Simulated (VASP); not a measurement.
OSZICAR of a VASP run on Rb₂O₂ (space group Immm):

OSZICAR:
```
       N       E                     dE             d eps       ncg     rms          rms(c)
DAV:   1     0.169531634646E+03    0.16953E+03   -0.13279E+04  1034   0.118E+03
DAV:   2    -0.103190511115E+02   -0.17985E+03   -0.17489E+03  1476   0.268E+02
DAV:   3    -0.210795753261E+02   -0.10761E+02   -0.10729E+02  1540   0.691E+01
DAV:   4    -0.213408278875E+02   -0.26125E+00   -0.26099E+00  1548   0.817E+00
DAV:   5    -0.213441263279E+02   -0.32984E-02   -0.32982E-02  1432   0.886E-01    0.108E+01
DAV:   6    -0.182673464974E+02    0.30768E+01   -0.97266E+00  1322   0.230E+01    0.681E+00
DAV:   7    -0.180548002911E+02    0.21255E+00   -0.81779E-01  1330   0.581E+00    0.357E+00
DAV:   8    -0.179592074690E+02    0.95593E-01   -0.19172E-01  1139   0.335E+00    0.602E-01
DAV:   9    -0.179562075230E+02    0.29999E-02   -0.53220E-02  1267   0.122E+00    0.296E-01
DAV:  10    -0.179566157281E+02   -0.40821E-03   -0.16979E-02  1160   0.735E-01    0.155E-01
DAV:  11    -0.179562516958E+02    0.36403E-03   -0.56920E-03  1166   0.407E-01    0.542E-02
DAV:  12    -0.179562225467E+02    0.29149E-04   -0.54533E-04  1318   0.134E-01    0.137E-02
DAV:  13    -0.179562330026E+02   -0.10456E-04   -0.19233E-05  1195   0.279E-02    0.680E-03
DAV:  14    -0.179562334052E+02   -0.40265E-06   -0.63055E-06  1195   0.140E-02
   1 F= -.17956233E+02 E0= -.17956233E+02  d E =-.113304E-10
```

Q: Which electronic solver shows in the log?

A: It is blocked Davidson (ALGO = Normal, or the opening steps of other solvers). The INCAR had ALGO = Normal.

Q: Can the final energy be trusted as converged?

A: The calculation finished and met its thresholds. It stopped with EDIFF = 1E-6, NELM = 100 (LDA (Ceperley-Alder, Perdew-Zunger), plane waves, VASP's LDA PAW potentials (set 64)).

The structure comes from a measured Rb2O2 entry of the Crystallography Open Database, whose conditions weren't checked. The cell was not relaxed: its lattice vectors were scaled by 0.98 on purpose, so its volume is 5.9 % below that of the entry.
